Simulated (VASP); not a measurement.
Data:

```
AuSi63
1.0
   10.93707     0.00000     0.00000
    0.00000    10.93707     0.00000
    0.00000     0.00000    10.93707
Si Au
63 1
Direct
  0.50000   0.00000   0.00000
  0.62500   0.12500   0.12500
  0.75000   0.25000   0.00000
  0.87500   0.37500   0.12500
  0.75000   0.00000   0.25000
  0.87500   0.12500   0.37500
  0.00000   0.00000   0.00000
  0.12500   0.12500   0.12500
  0.25000   0.25000   0.00000
  0.37500   0.37500   0.12500
  0.50000   0.50000   0.00000
  0.62500   0.62500   0.12500
  0.75000   0.75000   0.00000
  0.87500   0.87500   0.12500
  0.25000   0.00000   0.25000
  0.37500   0.12500   0.37500
  0.50000   0.25000   0.25000
  0.62543   0.37930   0.37866
  0.75000   0.50000   0.25000
  0.87500   0.62500   0.37500
  0.50000   0.00000   0.50000
  0.62500   0.12500   0.62500
  0.75000   0.25000   0.50000
  0.87500   0.37500   0.62500
  0.75000   0.00000   0.75000
  0.87500   0.12500   0.87500
  0.00000   0.50000   0.00000
  0.12500   0.62500   0.12500
  0.25000   0.75000   0.00000
  0.37500   0.87500   0.12500
  0.00000   0.25000   0.25000
  0.12500   0.37500   0.37500
  0.25000   0.50000   0.25000
  0.37597   0.62676   0.37537
  0.50000   0.75000   0.25000
  0.62500   0.87500   0.37500
  0.00000   0.00000   0.50000
  0.12500   0.12500   0.62500
  0.25000   0.25000   0.50000
  0.37612   0.37931   0.62652
  0.62281   0.62123   0.62660
  0.75000   0.75000   0.50000
  0.87500   0.87500   0.62500
  0.25000   0.00000   0.75000
  0.37500   0.12500   0.87500
  0.50000   0.25000   0.75000
  0.62500   0.37500   0.87500
  0.75000   0.50000   0.75000
  0.87500   0.62500   0.87500
  0.00000   0.75000   0.25000
  0.12500   0.87500   0.37500
  0.00000   0.50000   0.50000
  0.12500   0.62500   0.62500
  0.25000   0.75000   0.50000
  0.37500   0.87500   0.62500
  0.00000   0.25000   0.75000
  0.12500   0.37500   0.87500
  0.25000   0.50000   0.75000
  0.37500   0.62500   0.87500
  0.50000   0.75000   0.75000
  0.62500   0.87500   0.87500
  0.00000   0.75000   0.75000
  0.12500   0.87500   0.87500
  0.49951   0.49746   0.50355
```
Cell charge -2.

Level of theory: PBE GGA, VASP's PBE PAW potentials (set 64) (plane waves; VASP). Run with PREC = Normal, LREAL = Auto, ISYM = 0, NELECT = 265.0, EDIFF = 1E-5, 400 eV cut-off, 1×1×1 Γ-centred mesh, Gaussian smearing of 0.050 eV, potentials Si Au. Starting moments (MAGMOM): 64*0.0156. The cell's moment is fixed (NUPDOWN = 1).

The cell is charged, with a uniform compensating background. The supercell is sampled at Γ alone, which is coarse: total energies, pressure and levels can be off, energies of defects by several tenths of an eV.

Problem. The ions are relaxed. Predict the relaxed structure.

Solution. 
```
AuSi63
1.0
   10.93707     0.00000     0.00000
    0.00000    10.93707     0.00000
    0.00000     0.00000    10.93707
Si Au
63 1
Direct
  0.49935   0.00006   0.00147
  0.62703   0.12366   0.12512
  0.75057   0.24922   0.99949
  0.87624   0.37259   0.12453
  0.74957   0.99809   0.25108
  0.87468   0.12478   0.37414
  0.99959   0.99983   0.00105
  0.12614   0.12544   0.12583
  0.24968   0.24937   0.99968
  0.37414   0.37412   0.12482
  0.49968   0.50002   0.00013
  0.62611   0.62555   0.12450
  0.75035   0.75094   0.99953
  0.87402   0.87408   0.12624
  0.25074   0.00205   0.25144
  0.37625   0.12816   0.37527
  0.50305   0.25080   0.24816
  0.62651   0.37716   0.36897
  0.75185   0.49796   0.24713
  0.87434   0.62452   0.37446
  0.49984   0.00017   0.50069
  0.62486   0.12838   0.62430
  0.74874   0.25304   0.49666
  0.87385   0.37480   0.62543
  0.74908   0.00184   0.74900
  0.87472   0.12518   0.87388
  0.99921   0.50011   0.00146
  0.12377   0.62695   0.12414
  0.24975   0.75100   0.99977
  0.37320   0.87606   0.12602
  0.00132   0.24953   0.25033
  0.12629   0.37550   0.37464
  0.24844   0.50173   0.24699
  0.37287   0.62416   0.36844
  0.49806   0.74930   0.24831
  0.62413   0.87247   0.37545
  0.99924   0.99999   0.50170
  0.12600   0.12487   0.62597
  0.25112   0.25215   0.50253
  0.37099   0.37476   0.63298
  0.62785   0.62480   0.63153
  0.74885   0.74752   0.50213
  0.87348   0.87479   0.62630
  0.25056   0.99813   0.74913
  0.37421   0.12338   0.87477
  0.49808   0.25031   0.75148
  0.62581   0.37480   0.87481
  0.75210   0.50175   0.75234
  0.87693   0.62642   0.87579
  0.99983   0.75055   0.25055
  0.12536   0.87593   0.37499
  0.00016   0.50003   0.50071
  0.12677   0.62522   0.62543
  0.25163   0.74776   0.49714
  0.37540   0.87209   0.62499
  0.99969   0.24983   0.74958
  0.12259   0.37429   0.87664
  0.24756   0.49821   0.75342
  0.37435   0.62570   0.87476
  0.50263   0.74988   0.75147
  0.62552   0.87721   0.87530
  0.00103   0.75050   0.74940
  0.12527   0.87504   0.87435
  0.49882   0.49955   0.50198
```
Cell charge -2. The cell ends with 1.00 μB, on the first 30 sites 0.01 0.01 0.00 0.01 0.00 0.01 0.00 0.00 0.00 0.00 -0.01 0.00 0.00 0.00 0.00 0.00 0.01 0.05 0.01 0.00 0.00 0.00 0.01 0.00 0.00 0.00 0.01 0.01 0.00 0.01 μB.

Problem. How much energy does the relaxation gain?

Solution. The energy (σ→0) changes by -4.2 meV/atom, in 19 ionic steps.

The cell is a supercell with a defect, built from Si (diamond): Au_Si, charge -2.
